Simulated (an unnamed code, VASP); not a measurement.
# TePb: VASP beside the unnamed code

Aim: how closely do two programs agree when they are given the same cell, functional and k mesh? Of the first pair: The structure shown is the start of the unnamed-code relaxation below; VASP solves that cell, so the two are compared at the walk's first step.

Main program and level: unnamed code; plane waves, with VASP 6.6.1 beside it; LDA.

### Step 1. Set-up

The cell holds 4 atoms: 2 Pb and 2 Te. Cell: a = 4.568 Å, b = 4.568 Å, c = 30.260 Å, α = 90.0°, β = 90.0°, γ = 90.0°. Vacuum lies along c. The height across the vacuum is the one that the program set for its solve, not the one typed.

### Step 2. The unnamed code: relaxation, LDA

The unnamed code runs on its PAW soft_1 files.

The two programs are compared at the cell with which this relaxation starts, whose forces are those of its first step.

input.yaml reads:

```yaml
crystal:
  lattice:
    - [3.23, 3.23, 0.0]
    - [-3.23, 3.23, 0.0]
    - [0.0, 0.0, 16.23]
  atoms:
    - { symbol: Pb, position: [0.0, 0.0, 0.400493] }
    - { symbol: Pb, position: [0.5, 0.5, 0.599507] }
    - { symbol: Te, position: [0.5, 0.5, 0.400493] }
    - { symbol: Te, position: [0.0, 0.0, 0.599507] }
  periodic: [true, true, false]
kpoints:
  mp_grid: { grid: [4, 4, 1] }
hamiltonian:
  xc: lda
  pseudopotentials: { kind: paw, paw: { folder: soft_1 }, xc_functional: pbe }
scf:
  occupations: { method: gaussian, width: 0.1 }
output:
  forces: true
  stress: true
  eigenvalues: true
relax:
  adjacent_minimum: "off"
  f_tol: 0.05
  max_steps: 80
  cell: { stress_2d_tol: 0.02 }
```

Started as:

```console
> dft run input.yaml --threads 4 --pin off --max-ram 16384MiB --backend cpu --events-out ev --progress --plain --runs-dir out
```

Numbers of over 12 decimals in the logs are rounded to 6 here.

What it wrote:

```text
Warning: crystal.periodic: the lattice vector that does not repeat stood 0.000° off the slab's normal, 16.230 Å along it as the deck builds it. The run solves the slab on a vector along the normal, 30.260 Å long, with every atom where it was (on the deck's vector they left 13.00 Å outside them, and the widest stretch free of ions among them is 3.23 Å). A fractional position that the run reports is one of the run's ce [...]
The last accepted step is kept in <dir> (removed where the run ends without a failure and the disk answers)
crystal.periodic: the lattice vector that does not repeat stood 0.000° off the slab's normal, 16.230 Å along it as the deck builds it. The run solves the slab on a vector along the normal, 30.260 Å long, with every atom where it was (on the deck's vector they left 13.00 Å outside them, and the widest stretch free of ions among them is 3.23 Å). A fractional position that the run reports is one of the run's cell, which [...]
Engine: dft, aarch64-unknown-linux-gnu
Pseudopotentials: kind: paw
Pseudopotential: Pb, paw, valence charge 14, recommended cutoff 420 eV (normal), soft_1/Pb.paw
Pseudopotential: Te, paw, valence charge 16, recommended cutoff 420 eV (normal), soft_1/Te.paw
Functional definition: SPW92
  exchange = slater_x
  correlation = pw_c
Crystal: 4 atoms, lattice volume = 631.399 Å³
Basis set: ecut = 420 eV, 12389 PW (Γ)
Bands: 36, of which v1, the nominal top of the filled ones, is band 30 counted from 1 (29 counted from 0)
Symmetry: 16 space group operations
Space group: P4/nmm (ITA 129), of the structure as read, at distance tolerance 8.6e-5 Å
k-points: 6 of 16
Non-local potential: Pb, projectors of the file, l = 0: 2, l = 1: 2, l = 2: 2, l = 3: 1
Non-local potential: Te, projectors of the file, l = 0: 2, l = 1: 2, l = 2: 2, l = 3: 1
PAW form: soft (Blöchl's): semilocal exchange-correlation on the pseudo side does not see the compensation charge
PAW frozen core: Pb, regenerated for the run's functional, and the local potential with it (the file was generated under x = pbe(κ = 0.804, μ = 0.219515), c = pbe(β = 0.066725))
PAW frozen core: Te, regenerated for the run's functional, and the local potential with it (the file was generated under x = pbe(κ = 0.804, μ = 0.219515), c = pbe(β = 0.066725))
PAW one-centre angular grid: Pb, 590 points (default); XC on 64 Gauss nodes
PAW one-centre angular grid: Te, 590 points (default); XC on 64 Gauss nodes
Initial density: superposition of atomic densities (neutral atoms: chi_scale 0, normalization atom)
Initial wavefunctions: pseudopotential atomic-orbital guess
Functional: x = slater, c = lda
iter 1 solved again at ethr=2.94e-3 eV; its pass at ethr=3.10e-3 eV (dr2=1.76e0 eV) is discarded
[...]
SCF iter   3: F=—  HF=-36863.638498 eV  |F-HF|=—  |Δ(HF+E_count)|=   1.17e-4  Δρ=5.14e-5  dr2=1.53e-5  ethr=1.25e-7  ⟨swp⟩=3.7  Hψ=488  notcnv=0
SCF iter   4: F=—  HF=-36863.638498 eV  |F-HF|=—  |Δ(HF+E_count)|=   3.64e-7  Δρ=2.31e-5  dr2=3.48e-6  ethr=2.55e-8  ⟨swp⟩=2.7  Hψ=314  notcnv=0
iter 5 did not close the SCF: its close was put off until two iterations running show no level that it waits for move by more than its bar (scf_convergence_deferred on its scf_iter line)
SCF iter   5: F=-36863.638497 eV  HF=-36863.638497 eV  |F-HF|=7.67e-9  |Δ(HF+E_count)|=   3.82e-7  Δρ=5.43e-6  dr2=1.67e-7  ethr=4.35e-10  ⟨swp⟩=9.5  Hψ=1463  notcnv=0
SCF iter   6: F=-36863.638497 eV  HF=-36863.638497 eV  |F-HF|=1.70e-9  |Δ(HF+E_count)|=   2.99e-8  Δρ=7.97e-7  dr2=4.51e-9  ethr=2.78e-10  ⟨swp⟩=3.8  Hψ=858  notcnv=0
SCF 5 converged in 6 iterations: F = -36863.638497 eV  dr2 = 4.51e-9
relax step   5: F+E_penalty+E_count = -36863.63849716 eV  Δ(F+E_penalty+E_count) = -1.301e-3 eV  max|allowed force component| = 9.145e-3 eV/Å  Δτ_max = 0.0150 Å  P = +0.153 N/m  Ω = 611.489 Å³  energy of the carried Pulay correction = +8.817e-4 eV  fix = [c, alpha, beta]  reactions: c +0.000 N/m  (6 SCF iters, dr2 threshold 2.61e-7 eV, accepted)
[...]
relax step   6: F+E_penalty+E_count = -36863.63889004 eV  Δ(F+E_penalty+E_count) = -3.929e-4 eV  max|allowed force component| = 4.053e-4 eV/Å  Δτ_max = 0.0100 Å  P = -0.006 N/m  Ω = 614.410 Å³  energy of the carried Pulay correction = +7.493e-4 eV  fix = [c, alpha, beta]  reactions: c +0.000 N/m  (5 SCF iters, dr2 threshold 3.32e-8 eV, accepted)
[...]
relax step   7: F+E_penalty+E_count = -36863.63812015 eV  Δ(F+E_penalty+E_count) = +7.699e-4 eV  max|allowed force component| = 3.753e-4 eV/Å  Δτ_max = 0.0000 Å  P = -0.007 N/m  Ω = 614.410 Å³  fix = [c, alpha, beta]  reactions: c +0.000 N/m  stress off target by 6.95e-3 N/m on what of the cell is left free  SCF on the basis re-selected at this cell (its energy is not comparable with the rows above)  (7 SCF iters)
basis re-selected at this cell: Δ(F+E_penalty+E_count) = +7.699e-4 eV, ΔP = -0.001 N/m vs the last step (what re-selecting the basis moved, of the pressure what is left beyond the Pulay correction that the steps carried, after the strain that the cell walked since its last selection, with what the two solves' SCF thresholds leave and, on support functions, any second-order correction that the steps lacked; it is no m [...]
SCF converged after 7 iterations
Free energy (F): -36863.638120 eV
Harris-Foulkes:  -36863.638120 eV  (|F-HF|=1.82e-10)
Internal energy: -36863.638120 eV  (E = F + TS)
E sigma→0 (E₀):  -36863.638120 eV
Fermi energy:    -4.147357 eV
--- Per-component energies (eV) ---
  E_band       = -1431.756986
  E_kinetic    = 933.751114
  E_local      = -97503.844772  (includes V_loc(G=0)·N_el)
  E_nonlocal   = 762.415670
  E_hartree    = 48098.956741
  E_xc         = -653.346101
  E_vxc        = -483.430852  (∫ρ·V_xc dr)
  E_paw        = -29215.080143  (= ΣΔE_a)
  E_vpaw       = -1338.561814  (= ΣTr[D̂ρ^β])
  E_aug_tail   = 0.000132  (compensation charges beyond the density's cutoff)
  E_ewald      = 40712.307203
  E_core_change = 1.202036  (= ΣΔE_core)
  E_smearing   = -0.000000  (= −TS)
  E_closure    = -0.000000  (closes the sum)
  Σ components = -36863.638120   (vs F -36863.638120, Δ=0.00e0)
--- Forces (eV/Å), atoms counted from 1 ---
  atom   1  Pb     0.00000000     0.00000000    -0.00011845
  atom   2  Pb     0.00000000    -0.00000000     0.00011845
  atom   3  Te    -0.00000000     0.00000000     0.00037534
  atom   4  Te     0.00000000     0.00000000    -0.00037534
  max |Σ_I F_I| component: 5.27e-23 eV/Å
--- 2D stress c σ (N/m, compression-positive) ---
       -0.006952       0.000000       0.000000
        0.000000      -0.006952       0.000000
        0.000000       0.000000       0.000000
  P = ½ c Tr σ = -0.0070 N/m
--- Band table (eV; the first three rows and the last of 6) ---
  k-point 0: bands = [... 26 lower, -7.3052, -6.2356, -6.2356, -5.5988, -2.7674, -1.0957 (-1.0956°), -0.7828 (-0.7834°), -0.2674, ... 2 higher]
  k-point 1: bands = [... 26 lower, -6.5839, -5.8053, -5.7651, -5.2601, -3.0814, -2.3100, -2.0448, -1.3219, ... 2 higher]
  k-point 2: bands = [... 26 lower, -5.5928, -5.5928, -4.9618, -4.9618, -3.3477, -3.3477, -3.1093, -3.1093, ... 2 higher]
  k-point 5: bands = [... 26 lower, -7.8498, -7.8498, -6.3102, -6.3102, -1.6570, -1.6570, -0.9947, -0.9947, ... 2 higher]
  ° read free of the cell's end (the report's vacuum.weakly_bound_levels)
--- Relaxed structure (6 steps of the walk, 6 accepted, 1 SCFs on fresh bases) ---
  F+E_penalty+E_count = -36863.63812015 eV   max|allowed force component| = 3.753e-4 eV/Å   (the final SCF, on the basis selected at the relaxed cell)
  cell:  # Å, volume = 614.4104 Å³
    - [3.186250, 3.186250, 0.0]
    - [-3.186250, 3.186250, 0.0]
    - [0.0, 0.0, 30.25999444]
  atoms:
    - { symbol: Pb, position: [0, 0, 0.225047] }
    - { symbol: Pb, position: [0.500000, 0.500000, 0.311305] }
    - { symbol: Te, position: [0.500000, 0.500000, 0.213456] }
    - { symbol: Te, position: [0, 0, 0.322895] }
```

Run time: 21 s. Hardware: 4 threads of Arm Neoverse V1, shared host; peak memory 0.89 GiB.

### Step 3. VASP: single point, LDA, start cell, pair 1

The same cell, functional (in two slightly different forms), mesh and smearing now go to VASP, with its own data sets.

Lines of VASP's logs that name or quote its potential files are left out.

INCAR reads:

```
SYSTEM = TePb
PREC = Accurate
ENCUT = 400
EDIFF = 1E-06
NELM = 120
ISMEAR = 0
SIGMA = 0.1
LREAL = .FALSE.
ALGO = Normal
GGA = CA
NBANDS = 26
LORBIT = 11
LWAVE = .FALSE.
LCHARG = .FALSE.
ISIF = 2
LDIPOL = .TRUE.
IDIPOL = 3
DIPOL = 0.5 0.5 0.268
LVHAR = .TRUE.
LASPH = .TRUE.
GGA_COMPAT = .FALSE.
EFERMI = MIDGAP
NELMDL = -8
KPAR = 2
```

POSCAR reads:

```
TePb
1.0
    3.2300000000      3.2300000000      0.0000000000
   -3.2300000000      3.2300000000      0.0000000000
    0.0000000000      0.0000000000     30.2599940000
Pb Te
2 2
Direct
    0.0000000000      0.0000000000      0.2148050988
    0.5000000000      0.5000000000      0.3215466269
    0.5000000000      0.5000000000      0.2148050988
    0.0000000000      0.0000000000      0.3215466269
```

KPOINTS reads:

```
Automatic mesh
0
Gamma
4 4 1
0 0 0
```

PAW data sets: Pb_d and Te (LDA family, release 64).

Started as:

```console
> mpirun -np 2 vasp_std
```

What it wrote:

```text
[banner, memory and clock lines left out]
running    2 mpi-ranks, on    1 nodes
 distrk:  each k-point on    1 cores,    2 groups
 distr:  one band on    1 cores,    1 groups

 POSCAR found type information on POSCAR PbTe
 POSCAR found :  2 types and       4 ions
 LDA part: xc-table for (Slater(with rela. corr.)+CA(PZ))
 , standard interpolation
 POSCAR, INCAR and KPOINTS ok, starting setup
 FFT: planning ... GRIDC
 FFT: planning ... GRID_SOFT
 FFT: planning ... GRID
 WAVECAR not read
 entering main loop
       N       E                     dE             d eps       ncg     rms          rms(c)
DAV:   1     0.292577959835E+03    0.29258E+03   -0.13238E+04   408   0.895E+02
DAV:   2     0.119905470090E+02   -0.28059E+03   -0.27648E+03   392   0.300E+02
DAV:   3    -0.160150258291E+02   -0.28006E+02   -0.27889E+02   388   0.113E+02
DAV:   4    -0.170816389180E+02   -0.10666E+01   -0.10656E+01   438   0.296E+01
DAV:   5    -0.171029026945E+02   -0.21264E-01   -0.21262E-01   444   0.392E+00
DAV:   6    -0.171036626804E+02   -0.75999E-03   -0.75998E-03   446   0.717E-01
DAV:   7    -0.171036906966E+02   -0.28016E-04   -0.28016E-04   484   0.105E-01
DAV:   8    -0.171036912075E+02   -0.51089E-06   -0.51080E-06   380   0.141E-02    0.454E+00
DAV:   9    -0.166680312223E+02    0.43566E+00   -0.99040E-01   358   0.549E+00    0.282E+00
DAV:  10    -0.166202088894E+02    0.47822E-01   -0.40793E-01   398   0.239E+00    0.896E-01
DAV:  11    -0.166087309143E+02    0.11478E-01   -0.55176E-02   362   0.157E+00    0.549E-01
DAV:  12    -0.166078651174E+02    0.86580E-03   -0.63656E-03   366   0.476E-01    0.153E-01
DAV:  13    -0.166070660798E+02    0.79904E-03   -0.34904E-03   384   0.374E-01    0.734E-02
DAV:  14    -0.166078913608E+02   -0.82528E-03   -0.68627E-04   336   0.111E-01    0.566E-02
[...]
DAV:  20    -0.166096307003E+02   -0.31658E-04   -0.19654E-06   276   0.459E-03    0.170E-03
DAV:  21    -0.166096614867E+02   -0.30786E-04   -0.14512E-06   272   0.485E-03    0.250E-03
DAV:  22    -0.166096777509E+02   -0.16264E-04   -0.82560E-07   274   0.399E-03    0.269E-03
DAV:  23    -0.166096909427E+02   -0.13192E-04   -0.54749E-07   252   0.185E-03    0.981E-04
DAV:  24    -0.166096975075E+02   -0.65648E-05   -0.19518E-07   244   0.108E-03    0.937E-04
DAV:  25    -0.166096994010E+02   -0.18935E-05   -0.19329E-08   230   0.569E-04    0.231E-04
DAV:  26    -0.166097008268E+02   -0.14258E-05   -0.30180E-08   232   0.481E-04    0.197E-04
DAV:  27    -0.166097010297E+02   -0.20290E-06   -0.35051E-10   204   0.313E-04
   1 F= -.16609701E+02 E0= -.16609701E+02  d E =-.128946E-18
```

OUTCAR, selected parts (step 3):

```text
ion  position               nearest neighbor table
   1  0.000  0.000  0.215-   4 3.23   3 3.23   3 3.23   3 3.23   3 3.23
   2  0.500  0.500  0.322-   3 3.23   4 3.23   4 3.23   4 3.23   4 3.23
   3  0.500  0.500  0.215-   2 3.23   1 3.23   1 3.23   1 3.23   1 3.23
   4  0.000  0.000  0.322-   1 3.23   2 3.23   2 3.23   2 3.23   2 3.23

  LATTYP: Found a simple tetragonal cell.
 ALAT       =     4.5679098065
 C/A-ratio  =     6.6244727418

 Subroutine GETGRP returns: Found 16 space group operations
 (whereof  8 operations were pure point group operations)

The static configuration has the point symmetry C_4v.
 The point group associated with its full space group is D_4h.

 Found      6 irreducible k-points:

   k-points           NKPTS =      6   k-points in BZ     NKDIM =      6   number of bands    NBANDS=     26

   dimension x,y,z NGX =    30 NGY =   30 NGZ =  200
   dimension x,y,z NGXF=    60 NGYF=   60 NGZF=  400

   ENCUT  =  400.0 eV  29.40 Ry    5.42 a.u.   7.45  7.45 49.35*2*pi/ulx,y,z

   NELECT =      40.0000    total number of electrons

 k-points in reciprocal lattice and weights: Automatic mesh
   0.00000000  0.00000000  0.00000000       0.062
   0.25000000  0.00000000  0.00000000       0.250
   0.50000000  0.00000000  0.00000000       0.125
   0.25000000  0.25000000  0.00000000       0.250
   0.50000000  0.25000000  0.00000000       0.250
   0.50000000  0.50000000  0.00000000       0.062

 dipolmoment           0.000000      0.000000     -0.000000 electrons x Angstroem

 average (electrostatic) potential at core
       1 -99.6337       2 -99.6337       3 -96.7755       4 -96.7756

 E-fermi :  -1.9439

 k-point     1 :       0.0000    0.0000    0.0000
  band No.  band energies     occupation
    ...
     16      -4.7003      2.00000
     17      -4.7003      2.00000
     18      -3.9499      2.00000
     19      -3.9499      2.00000
     20      -2.9750      2.00000
     21      -1.1191      0.00000
     22       1.4064      0.00000
     23       1.4240      0.00000
     24       1.7881      0.00000
     25       1.9555      0.00000
    ...

 k-point     2 :       0.2500    0.0000    0.0000
  band No.  band energies     occupation
    ...
     16      -4.2008      2.00000
     17      -4.0140      2.00000
     18      -3.4939      2.00000
     19      -3.1684      2.00000
     20      -3.0624      2.00000
     21      -1.3120      0.00000
     22       0.0081      0.00000
     23       0.2675      0.00000
     24       0.8534      0.00000
     25       0.9139      0.00000
    ...

 k-point     3 :       0.5000    0.0000    0.0000
  band No.  band energies     occupation
    ...
     16      -4.0996      2.00000
     17      -3.0934      2.00000
     18      -3.0934      2.00000
     19      -2.5758      2.00000
     20      -2.5758      2.00000
     21      -1.1571      0.00000
     22      -1.1571      0.00000
     23      -0.8667      0.00000
     24      -0.8667      0.00000
     25      -0.5256      0.00000
    ...

  Total       -1.7230956     -1.7230956     -4.6367143      0.0000000     -0.0000000      0.0000000
  in kB       -4.3723617     -4.3723617    -11.7656803      0.0000000     -0.0000000      0.0000000
  external PRESSURE =      -6.8368012 kB  Pullay stress =       0.0000000 kB

  energy-cutoff  :      400.00
  volume of cell :      631.40
      direct lattice vectors                 reciprocal lattice vectors
     3.230000000  3.230000000  0.000000000     0.154798762  0.154798762  0.000000000
    -3.230000000  3.230000000  0.000000000    -0.154798762  0.154798762  0.000000000
     0.000000000  0.000000000 30.259994000     0.000000000  0.000000000  0.033046933

 POSITION                                       TOTAL-FORCE (eV/Angst)
 -----------------------------------------------------------------------------------
      0.00000      0.00000      6.50000         0.000000      0.000000      0.863031
      0.00000      3.23000      9.73000        -0.000000     -0.000000     -0.863031
      0.00000      3.23000      6.50000        -0.000000     -0.000000      0.558698
      0.00000      0.00000      9.73000         0.000000      0.000000     -0.558698
 -----------------------------------------------------------------------------------
    total drift:                               -0.000000      0.000000     -0.000036

  FREE ENERGIE OF THE ION-ELECTRON SYSTEM (eV)
  ---------------------------------------------------
  free  energy   TOTEN  =       -16.6097010297 eV

  energy  without entropy=      -16.6097010297  energy(sigma->0) =      -16.60970103

 vacuum level on the upper side and lower side of the slab         2.109         2.109

 total charge
# of ion       s       p       d       tot
------------------------------------------
    1        1.451   0.581   9.823  11.855
    2        1.451   0.581   9.823  11.855
    3        1.382   1.987   0.015   3.384
    4        1.382   1.987   0.015   3.384
--------------------------------------------------
tot          5.667   5.135  19.677  30.479

[... 3 further parts left out ...]
```

The run ends at a pressure of -0.68 GPa, with forces up to 0.86 eV/Å.

### Step 4. Differences

Known differences besides the potentials themselves: the two LDA forms differ slightly; the unnamed code cuts the interaction across the vacuum, VASP repeats the sheet with a dipole correction (LDIPOL); the data sets hold 60 valence electrons in the unnamed code (on its PAW soft_1 files) and 40 in VASP; the cutoff is 420 eV in the unnamed code and 400 eV in VASP; VASP's log shows a relativistic correction to its local exchange, the unnamed code's none. Total energies have different zeros and are not compared.

Forces (eV/Å; atoms numbered as in POSCAR):

```tsv
atom	unnamed code x, y, z	VASP x, y, z
Pb1	0.000, 0.000, 0.873	0.000, 0.000, 0.863
Pb2	0.000, 0.000, -0.873	0.000, 0.000, -0.863
Te3	0.000, 0.000, 0.561	0.000, 0.000, 0.559
Te4	0.000, 0.000, -0.561	0.000, 0.000, -0.559
```

The forces differ by 4.0 meV/Å r.m.s., which is 1.0 % of the r.m.s. force of 0.420 eV/Å (both taken over all components). Where the cell holds vacuum, a pressure given here is an average over it and none of the material.

### Step 5. The unnamed code: relaxation, LDA

This run makes the geometry at which the two programs are then compared.

The structure compared here is the end of the unnamed-code relaxation.

This is the run of step 2 again, met here at its other cell.

(Continued in part 2 of 2.)

[Lines on the potential files, build, host, timing and source positions are cut from VASP's logs without a mark.]

[Logs are printed without paths, hosts, clocks, repeated set-up lines and the standing remarks that a program may print on its own settings, such as how far it seeks lower states.]

[Hosts, paths, dates, database ids (printed as entryN), source tags and the programs' standing remarks are cut or masked in the printed files.]

[VASP runs that did not converge can be left out without a line of their own.]
